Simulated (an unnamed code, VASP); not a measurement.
# Cross-check of SnS2 between VASP and the unnamed code

One calculation is typed for both programs; each brings its own data sets. How far apart do they land? Of the first pair: The structure shown is the start of the unnamed-code relaxation below; VASP solves that cell, so the two are compared at the walk's first step.

Method: plane waves, with VASP 6.6.1 beside it; PBE with D3(BJ), in the unnamed code.

**1. Set-up**

It takes space group P-3m1 (No. 164, trigonal). Conventional cell: a = 3.755 Å, b = 3.755 Å, c = 5.900 Å, α = 90.00°, β = 90.00°, γ = 120.00°. S has 3 Sn at 2.62 Å nearest. Nearest to Sn lie 6 S at 2.62 Å. Farther neighbours and most contacts between anions are not listed.

Structure file:

```cif
data_structure
_symmetry_space_group_name_H-M 'P 1'
_symmetry_Int_Tables_number 1
_cell_length_a 3.7550
_cell_length_b 3.7550
_cell_length_c 5.9000
_cell_angle_alpha 90.000
_cell_angle_beta 90.000
_cell_angle_gamma 120.000
_cell_volume 72.04
loop_
_atom_site_label
_atom_site_type_symbol
_atom_site_fract_x
_atom_site_fract_y
_atom_site_fract_z
_atom_site_occupancy
S1 S 0.33333 0.66667 0.00000 1
S2 S 0.66667 0.33333 0.50169 1
Sn3 Sn 0.00000 0.00000 0.25085 1
```

**2. The unnamed code: relaxation, PBE with D3(BJ)**

The unnamed code runs on its default PAW (the set named soft_2) files.

The two programs are compared at the cell with which this relaxation starts, whose forces are those of its first step.

File input.yaml:

```yaml
crystal:
  lattice:
    - [3.755, 0.0, 0.0]
    - [-1.8775, 3.2519253912, 0.0]
    - [0.0, 0.0, 5.9]
  atoms:
    - { symbol: S, position: [0.3333333333, 0.6666666667, 0.0] }
    - { symbol: Sn, position: [0.0, 0.0, 0.2508474576] }
    - { symbol: S, position: [0.6666666667, 0.3333333333, 0.5016949153] }
kpoints:
  mp_grid: { grid: [8, 8, 4] }
scf:
  occupations: { method: fixed }
  max_iter: 120
hamiltonian:
  xc: pbe
  dispersion: d3bj
output: {}
relax:
  f_tol: 0.01
  max_steps: 40
  cell: { fix: [a, b, angles] }
```

The run is started by

```console
> dft run input.yaml --threads 4 --pin off --max-ram 10240MiB --backend cpu --events-out ev --progress --plain --runs-dir out
```

Numbers of over 12 decimals in the logs are rounded to 6 here.

What it wrote:

```text
Engine: dft, x86_64-unknown-linux-gnu
Pseudopotentials: kind: paw
Pseudopotential: S, paw, valence charge 6, recommended cutoff 420 eV (normal), S.paw
Pseudopotential: Sn, paw, valence charge 14, recommended cutoff 420 eV (normal), Sn.paw
Functional definition: PBE
  parameter kappa = 0.804
  parameter beta = 0.066725
  exchange = pbe_x(kappa = kappa, mu = beta*pi^2/3)
  correlation = pbe_c(beta = beta)
Crystal: 3 atoms, lattice volume = 72.045 Å³
Basis set: ecut = 420 eV, 1411 PW (Γ), exchange–correlation on 54×54×80 points (8 copies of the dense FFT grid, shifted against one another)
Bands: 17, of which v1, the nominal top of the filled ones, is band 13 counted from 1 (12 counted from 0)
Symmetry: 12 space group operations
Space group: P-3m1 (ITA 164), of the structure as read, at distance tolerance 4.2e-5 Å
k-points: 35 of 256
Non-local potential: S, projectors of the file, l = 0: 2, l = 1: 2, l = 2: 2
Non-local potential: Sn, projectors of the file, l = 0: 2, l = 1: 2, l = 2: 2, l = 3: 2
PAW form: soft (Blöchl's): semilocal exchange-correlation on the pseudo side does not see the compensation charge
PAW one-centre angular grid: S, 110 points (default); XC on 64 Gauss nodes
PAW one-centre angular grid: Sn, 590 points (default); XC on 64 Gauss nodes
Initial density: superposition of atomic densities (neutral atoms: chi_scale 0, normalization atom), corrected by the library's trained network
Initial wavefunctions: pseudopotential atomic-orbital guess
Functional: x = pbe(κ = 0.804, μ = 0.219515), c = pbe(β = 0.066725)
SCF iter   1: F=—  HF=-7830.353128 eV  |F-HF|=—  |Δ(HF+E_count)|=         —  Δρ=1.14e-3  dr2=4.65e-4  ethr=1.77e-3  ⟨swp⟩=5.0  Hψ=2796  notcnv=0  defer=66
preconditioner: auto → Resta (q_TF=auto, 2.302 Å⁻¹)  ε∞=3.0  [insulator: Δε(μ)=1.203 eV  Ē_g=15.787 eV  n_scr=22 (ndim 8)  ℏωp=22.3 eV  f_vac=0.024  ε∞_Penn≈3.0]
SCF iter   2: F=—  HF=-7830.352728 eV  |F-HF|=—  |Δ(HF+E_count)|=   4.00e-4  Δρ=5.98e-4  dr2=1.80e-4  ethr=1.79e-6  ⟨swp⟩=2.0  Hψ=1400  notcnv=0  defer=70
SCF iter   3: F=—  HF=-7830.352903 eV  |F-HF|=—  |Δ(HF+E_count)|=   1.75e-4  Δρ=2.68e-4  dr2=3.85e-5  ethr=6.93e-7  ⟨swp⟩=2.0  Hψ=1120  notcnv=0  defer=70
SCF iter   4: F=—  HF=-7830.352918 eV  |F-HF|=—  |Δ(HF+E_count)|=   1.52e-5  Δρ=1.09e-4  dr2=7.38e-6  ethr=1.48e-7  ⟨swp⟩=2.7  Hψ=1080  notcnv=0  defer=60
iter 5 did not close the SCF: its close was put off for the readings that it lacked (scf_convergence_deferred on its scf_iter line)
SCF iter   5: F=-7830.352918 eV  HF=-7830.352917 eV  |F-HF|=1.09e-7  |Δ(HF+E_count)|=   1.04e-6  Δρ=7.44e-6  dr2=5.36e-8  ethr=2.84e-8  ⟨swp⟩=2.0  Hψ=1050  notcnv=0  defer=65
SCF iter   6: F=-7830.352918 eV  HF=-7830.352918 eV  |F-HF|=2.04e-8  |Δ(HF+E_count)|=   1.44e-7  Δρ=6.42e-6  dr2=2.38e-8  ethr=2.06e-10  ⟨swp⟩=3.0  Hψ=2446  notcnv=0
SCF 1 converged in 6 iterations: F = -7830.352918 eV  dr2 = 2.38e-8
  greatest PAW one-centre occupation: 0.993 electrons in one spin orbital (limit 2), on the Sn atom at site 1 (counted from 0), in its partial waves of l = 2
relax step   1: F+E_penalty+E_count = -7830.35291756 eV  Δ(F+E_penalty+E_count) = +0.000e0 eV  max|allowed force component| = 2.607e-1 eV/Å  Δτ_max = 0.0000 Å  P = -3.526 GPa  Ω = 72.045 Å³  fix = [a, b, alpha, beta, gamma]  reactions: a -4.082, b -4.082 GPa  (6 SCF iters, dr2 threshold 1.00e-7 eV, accepted)
[...]
relax step   4: F+E_penalty+E_count = -7830.36763801 eV  Δ(F+E_penalty+E_count) = -4.561e-3 eV  max|allowed force component| = 2.791e-2 eV/Å  Δτ_max = 0.0218 Å  P = -2.108 GPa  Ω = 69.943 Å³  energy of the carried Pulay correction = +4.774e-4 eV  fix = [a, b, alpha, beta, gamma]  reactions: a -3.122, b -3.122 GPa  (5 SCF iters, dr2 threshold 3.00e-7 eV, accepted)
[...]
relax step   5: F+E_penalty+E_count = -7830.36839411 eV  Δ(F+E_penalty+E_count) = -7.561e-4 eV  max|allowed force component| = 1.033e-2 eV/Å  Δτ_max = 0.0167 Å  P = -1.994 GPa  Ω = 69.161 Å³  energy of the carried Pulay correction = +6.587e-4 eV  fix = [a, b, alpha, beta, gamma]  reactions: a -3.043, b -3.043 GPa  (5 SCF iters, dr2 threshold 4.87e-8 eV, accepted)
[...]
relax step   6: F+E_penalty+E_count = -7830.36839227 eV  Δ(F+E_penalty+E_count) = +1.843e-6 eV  max|allowed force component| = 1.496e-3 eV/Å  Δτ_max = 0.0013 Å  P = -2.056 GPa  Ω = 69.279 Å³  energy of the carried Pulay correction = +6.312e-4 eV  fix = [a, b, alpha, beta, gamma]  reactions: a -3.087, b -3.087 GPa  (4 SCF iters, dr2 threshold 2.76e-8 eV, accepted)
[...]
relax step   7: F+E_penalty+E_count = -7830.36781892 eV  Δ(F+E_penalty+E_count) = +5.733e-4 eV  max|allowed force component| = 1.755e-3 eV/Å  Δτ_max = 0.0000 Å  P = -2.057 GPa  Ω = 69.279 Å³  fix = [a, b, alpha, beta, gamma]  reactions: a -3.085, b -3.085 GPa  stress off target by 4.23e-4 GPa on what of the cell is left free  SCF on the basis re-selected at this cell (its energy is not comparable with the rows above)  (5 SCF iters)
basis re-selected at this cell: Δ(F+E_penalty+E_count) = +5.733e-4 eV, ΔP = -0.000 GPa vs the last step (what re-selecting the basis moved, of the pressure what is left beyond the Pulay correction that the steps carried, after the strain that the cell walked since its last selection, with what the two solves' SCF thresholds leave and, on support functions, any second-order correction that the steps lacked; it is no m [...]
SCF converged after 5 iterations
Free energy (F): -7830.367819 eV
Harris-Foulkes:  -7830.367819 eV  (|F-HF|=2.18e-11)
Internal energy: -7830.367819 eV  (E = F + TS)
E sigma→0 (E₀):  -7830.367819 eV
Fermi energy:    6.637071 eV
--- Per-component energies (eV) ---
  E_band       = -123.209322
  E_kinetic    = 399.211494
  E_local      = -1518.431470  (includes V_loc(G=0)·N_el)
  E_nonlocal   = 26.840975
  E_hartree    = 805.866331
  E_xc         = -574.239837
  E_vxc        = -268.100478  (∫ρ·V_xc dr)
  E_paw        = -5342.896258  (= ΣΔE_a)
  E_vpaw       = -374.462523  (= ΣTr[D̂ρ^β])
  E_aug_tail   = 0.000003  (compensation charges beyond the density's cutoff)
  E_ewald      = -1625.757176
  E_disp       = -0.961881  (pairwise vdW)
  E_smearing   = -0.000000  (= −TS)
  E_closure    = 0.000000  (closes the sum)
  Σ components = -7830.367819   (vs F -7830.367819, Δ=0.00e0)
--- Forces (eV/Å), atoms counted from 1 ---
  atom   1  S      0.00000000    -0.00000000    -0.00175508
  atom   2  Sn     0.00000000     0.00000000     0.00000000
  atom   3  S      0.00000000     0.00000000     0.00175508
  max |Σ_I F_I| component: 3.70e-17 eV/Å
--- Stress (GPa, compression-positive) ---
       -3.084713       0.000000      -0.000000
        0.000000      -3.084713      -0.000000
        0.000000      -0.000000      -0.000423
  P = ⅓ Tr σ = -2.0566 GPa (-20.566 kbar)
--- Relaxed structure (6 steps of the walk, 5 accepted, 1 SCFs on fresh bases) ---
  F+E_penalty+E_count = -7830.36781892 eV   max|allowed force component| = 1.755e-3 eV/Å   (the final SCF, on the basis selected at the relaxed cell)
  cell:  # Å, volume = 69.2790 Å³
    - [3.755000, 0, 0]
    - [-1.877500, 3.251925, 0]
    - [0, 0, 5.673502]
  atoms:
    - { symbol: S, position: [0.333333, 0.666667, -0.00431956] }
    - { symbol: Sn, position: [0, 0, 0.250847] }
    - { symbol: S, position: [0.666667, 0.333333, 0.506014] }
```

The job ended after 3.1 s (4 threads of Intel Xeon Platinum 8488C (Sapphire Rapids), shared host; peak memory 0.45 GiB).

In the SCF lines HF is the Harris–Foulkes energy and dr2 the Hartree energy of the density residual, in eV; the loop may stop once dr2 is under the threshold and the program's other checks hold. Hψ counts applications of the Hamiltonian.

**3. VASP: single point, PBE with D3(BJ), start cell, pair 1**

The same cell, functional and mesh now go to VASP, with its own data sets.

Lines of VASP's logs that name or quote its potential files are left out.

File INCAR:

```
SYSTEM = SnS2
PREC = Accurate
ENCUT = 400
EDIFF = 1E-06
NELM = 120
ISMEAR = 0
SIGMA = 0.01
LREAL = .FALSE.
ALGO = Normal
GGA = PE
IVDW = 12
NBANDS = 19
LORBIT = 11
LWAVE = .FALSE.
LCHARG = .FALSE.
ISIF = 2
LASPH = .TRUE.
GGA_COMPAT = .FALSE.
EFERMI = MIDGAP
```

File POSCAR:

```
SnS2
1.0
    3.7550000000      0.0000000000      0.0000000000
   -1.8775000000      3.2519250000      0.0000000000
    0.0000000000      0.0000000000      5.9000000000
S Sn
2 1
Direct
    0.3333333333      0.6666666667      0.0000000000
    0.6666666667      0.3333333333      0.5016949153
    0.0000000000      0.0000000000      0.2508474576
```

File KPOINTS:

```
Automatic mesh
0
Gamma
8 8 4
0 0 0
```

The projector-augmented-wave data sets are S and Sn_d (PBE family, release 64).

The run is started by

```console
> mpirun -np 1 vasp_std
```

What it wrote:

```text
[banner, memory and clock lines left out]
running    1 mpi-ranks, on    1 nodes
 distrk:  each k-point on    1 cores,    1 groups
 distr:  one band on    1 cores,    1 groups

 POSCAR found type information on POSCAR S Sn
 POSCAR found :  2 types and       3 ions
 LDA part: xc-table for (Slater+PW92), standard interpolation
 POSCAR, INCAR and KPOINTS ok, starting setup
 FFT: planning ... GRIDC
 FFT: planning ... GRID_SOFT
 FFT: planning ... GRID
 WAVECAR not read
 entering main loop
       N       E                     dE             d eps       ncg     rms          rms(c)
DAV:   1     0.189845495097E+03    0.18985E+03   -0.11226E+04  1333   0.140E+03
DAV:   2     0.756765652396E+01   -0.18228E+03   -0.17637E+03  1411   0.347E+02
DAV:   3    -0.130275275404E+02   -0.20595E+02   -0.20195E+02  1662   0.114E+02
DAV:   4    -0.136585716401E+02   -0.63104E+00   -0.62995E+00  1607   0.213E+01
DAV:   5    -0.136752033733E+02   -0.16632E-01   -0.16630E-01  1823   0.353E+00    0.791E+00
DAV:   6    -0.131853108972E+02    0.48989E+00   -0.11040E+00  2028   0.109E+01    0.577E+00
DAV:   7    -0.131679913741E+02    0.17320E-01   -0.26177E-01  1515   0.311E+00    0.212E+00
DAV:   8    -0.131682641210E+02   -0.27275E-03   -0.24066E-02  1765   0.146E+00    0.568E-01
DAV:   9    -0.131687416251E+02   -0.47750E-03   -0.29089E-03  1609   0.413E-01    0.149E-01
DAV:  10    -0.131687561131E+02   -0.14488E-04   -0.34114E-04  1597   0.122E-01    0.713E-02
DAV:  11    -0.131688163174E+02   -0.60204E-04   -0.88353E-05  1456   0.585E-02    0.294E-02
DAV:  12    -0.131688148837E+02    0.14337E-05   -0.36253E-06  1681   0.134E-02    0.153E-02
DAV:  13    -0.131688171105E+02   -0.22268E-05   -0.42216E-06  1437   0.146E-02    0.734E-03
DAV:  14    -0.131688170959E+02    0.14602E-07   -0.11789E-07   941   0.262E-03
   1 F= -.14090161E+02 E0= -.14090161E+02  d E =0.000000E+00
```

[end of part 1 of 2]

[Lines on the potential files, build, host, timing and source positions are cut from VASP's logs without a mark.]

[Logs are printed without paths, hosts, clocks, repeated set-up lines and the standing remarks that a program may print on its own settings, such as how far it seeks lower states.]

[Hosts, paths, dates, database ids (printed as entryN), source tags and the programs' standing remarks are cut or masked in the printed files.]

[VASP runs that did not converge can be left out without a line of their own.]
